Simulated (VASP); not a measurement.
Here is the system:

```
CELL_PARAMETERS angstrom
      2.28878    -3.96428     0.00000
      2.28878     3.96428     0.00000
      0.00000     0.00000     7.44532
ATOMIC_POSITIONS crystal
  Mg 0.66667 0.33333 0.49973
  Mg 0.33333 0.66667 0.99973
  Te 0.66667 0.33333 0.87627
  Te 0.33333 0.66667 0.37627
```

Calculation: r2SCAN meta-GGA with spin-orbit coupling, VASP's PBE PAW potentials (set 64) (plane waves; VASP). Run with 400 eV cut-off, 5×5×3 Γ-centred mesh, Gaussian smearing of 0.050 eV, potentials Mg Te.

Question: Give the energies of bands 7 to 20 at the high-symmetry points, in eV from the valence-band maximum.

Answer: 
```csv
band,Γ,M,K,A,L,H
7,-0.99,-2.93,-2.75,-2.29,-3.46,-3.13
8,-0.99,-2.93,-2.75,-2.29,-3.46,-3.13
9,-0.81,-2.24,-2.63,-0.74,-1.36,-2.41
10,-0.81,-2.24,-2.63,-0.74,-1.36,-2.41
11,-0.52,-1.46,-1.78,-0.74,-1.36,-2.05
12,-0.52,-1.46,-1.78,-0.74,-1.36,-2.05
13,-0.01,-1.31,-1.77,-0.28,-0.94,-0.94
14,-0.01,-1.31,-1.54,-0.28,-0.94,-0.94
15,0.00,-0.64,-1.47,-0.28,-0.94,-0.80
16,0.00,-0.64,-1.47,-0.28,-0.94,-0.80
17,2.89,3.36,3.64,3.81,3.44,4.17
18,2.89,3.36,3.64,3.81,3.44,4.17
19,3.31,4.14,5.79,3.81,3.44,4.19
20,3.31,4.14,6.11,3.81,3.44,4.19
```

The gap is direct, 2.89 eV, from the valence maximum at Γ to the conduction minimum at Γ.

The compound is MgTe in the wurtzite structure. It was relaxed first.
